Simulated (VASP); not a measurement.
Level of theory: PBE GGA, VASP's PBE PAW potentials (set 64) (plane waves; VASP).

VASP input:

KPOINTS:
```
Automatic
0
Gamma
10 10 10
```

INCAR:
```
SYSTEM = HgSe
PREC = Accurate; ENCUT = 500; LREAL = .False.
LASPH = .True.
EDIFF = 1E-6; NELM = 100; ALGO = Normal
LMAXMIX = 6
ISMEAR = 1; SIGMA = 0.1
GGA = PE
IBRION = 2; NSW = 40; ISIF = 3
EDIFFG = -0.02
LWAVE = .False.; LCHARG = .False.
```

**POSCAR**
```
HgSe
1.0
  0.0000000000   3.1346522987   3.1346522987
  3.1346522987   0.0000000000   3.1346522987
  3.1346522987   3.1346522987   0.0000000000
Hg Se
1 1
Cartesian
  0.0000000000   3.1346522987   3.1346522987
  1.5673261493   1.5673261493   1.5673261493
```

POTCAR, in this order: Hg Se (PBE.64 set). Program: vasp_std.

The run wrote:

**OUTCAR**
```
 ion  position               nearest neighbor table
   1  0.000  0.000  0.000-   2 2.71   2 2.71   2 2.71   2 2.71
   2  0.250  0.250  0.250-   1 2.71   1 2.71   1 2.71   1 2.71
  LATTYP: Found a face centered cubic cell.
 ALAT       =     6.2693045974
 Subroutine PRICEL returns:
 Original cell was already a primitive cell.
 Subroutine GETGRP returns: Found 24 space group operations
The static configuration has the point symmetry T_d .
The dynamic configuration has the point symmetry T_d .
 Subroutine INISYM returns: Found 24 space group operations
 Subroutine IBZKPT returns following result:
 Found     47 irreducible k-points:

 Following reciprocal coordinates:
            Coordinates               Weight
  0.000000  0.000000  0.000000      1.000000
  0.100000  0.000000  0.000000      8.000000
  0.200000  0.000000  0.000000      8.000000
  0.300000  0.000000  0.000000      8.000000
  0.400000  0.000000  0.000000      8.000000
  0.500000  0.000000  0.000000      4.000000
  0.100000  0.100000  0.000000      6.000000
  0.200000  0.100000  0.000000     24.000000
  0.300000  0.100000  0.000000     24.000000
  0.400000  0.100000  0.000000     24.000000
  0.500000  0.100000  0.000000     24.000000
 -0.400000  0.100000  0.000000     24.000000
 -0.300000  0.100000  0.000000     24.000000
 -0.200000  0.100000  0.000000     24.000000
 -0.100000  0.100000  0.000000     12.000000
  0.200000  0.200000  0.000000      6.000000
  0.300000  0.200000  0.000000     24.000000
  0.400000  0.200000  0.000000     24.000000
  0.500000  0.200000  0.000000     24.000000
 -0.400000  0.200000  0.000000     24.000000
 -0.300000  0.200000  0.000000     24.000000
 -0.200000  0.200000  0.000000     12.000000
  0.300000  0.300000  0.000000      6.000000
  0.400000  0.300000  0.000000     24.000000
...
```

OSZICAR:
```
       N       E                     dE             d eps       ncg     rms          rms(c)
DAV:   1     0.110754953088E+03    0.11075E+03   -0.82991E+03  1230   0.118E+03
DAV:   2     0.533145735055E+00   -0.11022E+03   -0.10395E+03  1402   0.273E+02
DAV:   3    -0.436676658051E+01   -0.48999E+01   -0.48776E+01  1467   0.586E+01
DAV:   4    -0.439380962371E+01   -0.27043E-01   -0.27039E-01  1327   0.455E+00
DAV:   5    -0.439396687512E+01   -0.15725E-03   -0.15725E-03  1437   0.326E-01    0.676E+00
DAV:   6    -0.409772332367E+01    0.29624E+00   -0.62768E-01  1754   0.118E+01    0.538E+00
DAV:   7    -0.408977691398E+01    0.79464E-02   -0.12027E-01  1317   0.282E+00    0.252E+00
DAV:   8    -0.408911481149E+01    0.66210E-03   -0.13911E-02  1272   0.167E+00    0.196E-01
DAV:   9    -0.408895851969E+01    0.15629E-03   -0.20917E-03  1427   0.703E-01    0.706E-02
DAV:  10    -0.408896251013E+01   -0.39904E-05   -0.19976E-04  1277   0.201E-01    0.334E-02
DAV:  11    -0.408897977436E+01   -0.17264E-04   -0.53004E-05  1287   0.828E-02    0.119E-02
DAV:  12    -0.408897752917E+01    0.22452E-05   -0.11519E-05  1333   0.496E-02    0.517E-03
DAV:  13    -0.408897782238E+01   -0.29321E-06   -0.16571E-06  1121   0.872E-03
   1 F= -.40889778E+01 E0= -.40890407E+01  d E =-.408898E+01
```

### OUTCAR
```
------------------------ aborting loop because EDIFF is reached ----------------------------------------
  FORCE on cell =-STRESS in cart. coord.  units (eV):
  Direction    XX          YY          ZZ          XY          YZ          ZX
  --------------------------------------------------------------------------------------
  Total        0.0018294      0.0018294      0.0018294     -0.0000000      0.0000000      0.0000000
  in kB        0.0475805      0.0475805      0.0475805     -0.0000000      0.0000000      0.0000000
  external PRESSURE =       0.0475805 kB  Pullay stress =       0.0000000 kB
  volume of cell :       61.60
      direct lattice vectors                 reciprocal lattice vectors
     0.000000000  3.134652299  3.134652299    -0.159507324  0.159507324  0.159507324
     3.134652299  0.000000000  3.134652299     0.159507324 -0.159507324  0.159507324
     3.134652299  3.134652299  0.000000000     0.159507324  0.159507324 -0.159507324
  FREE ENERGIE OF THE ION-ELECTRON SYSTEM (eV)
  ---------------------------------------------------
  free  energy   TOTEN  =        -4.0889778224 eV

  energy  without entropy=       -4.0891664152  energy(sigma->0) =       -4.08904069

 reached required accuracy - stopping structural energy minimisation
```
(Selected blocks of OUTCAR.)

The compound is HgSe in the zinc blende structure. It was relaxed first, which changed the volume by +10 %.
